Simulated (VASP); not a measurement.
Level of theory: PBE GGA, VASP's PBE PAW potentials (set 64) (plane waves; VASP 6.6.1).

Input for VASP

### INCAR
```
ALGO = Normal
DIPOL = 0.5 0.5 0.5
EDIFF = 1E-5
EDIFFG = -0.03
ENCUT = 400
GGA = PE
IBRION = 2
IDIPOL = 3
ISIF = 2
ISMEAR = 1
LASPH = .True.
LCHARG = .False.
LDIPOL = .True.
LMAXMIX = 4
LREAL = .False.
LWAVE = .True.
NELM = 100
NELMIN = 4
NSW = 50
PREC = Normal
SIGMA = 0.1
SYSTEM = Ag(110) slab
```

POSCAR:
```
Ag(110) slab
1.0
  2.9327064093   0.0000000000   0.0000000000
  0.0000000000   4.1474727986   0.0000000000
  0.0000000000   0.0000000000  26.9416050583
Ag
8
Cart
  0.0000000000   0.0000000000   8.3385614736
  1.4663532047   2.0737363993   9.8049122121
  0.0000000000   0.0000000000  11.2712629506
  1.4663532047   2.0737363993  12.7376136891
  0.0000000000   0.0000000000  14.2039913692
  1.4663532047   2.0737363993  15.6703421077
  0.0000000000   0.0000000000  17.1366928462
  1.4663532047   2.0737363993  18.6030435847
```

KPOINTS:
```
Automatic mesh
0
Gamma
9 7 1
0 0 0
```

POTCAR, in this order: Ag (PBE.64 set). Program: vasp_std.

Question: Predict the energy per atom (σ→0), band gap (on the k-mesh).

Answer: 
```
Item                                                         Value
------------------------  ----------------------------------------
energy per atom (σ→0)                               -2.557 eV/atom
band gap (on the k-mesh)  none (metal, semimetal or under 0.01 eV)
```

**OSZICAR**
```
...
DAV:   5    -0.204573763469E+02   -0.34355E-05   -0.18585E-05  1320   0.342E-02
   4 F= -.20457376E+02 E0= -.20456521E+02  d E =-.316192E-01
       N       E                     dE             d eps       ncg     rms          rms(c)
DAV:   1    -0.204576038980E+02   -0.23099E-03   -0.28683E-01  2108   0.213E+00    0.184E-02
DAV:   2    -0.204577542511E+02   -0.15035E-03   -0.15138E-03  2124   0.244E-01    0.160E-02
DAV:   3    -0.204577517058E+02    0.25453E-05   -0.16341E-05  1316   0.218E-02    0.124E-02
DAV:   4    -0.204577487325E+02    0.29733E-05   -0.13361E-05  1144   0.163E-02
   5 F= -.20457749E+02 E0= -.20456922E+02  d E =-.372386E-03
```

The cell is a thin slab with vacuum, built from Ag (fcc): (110) face.
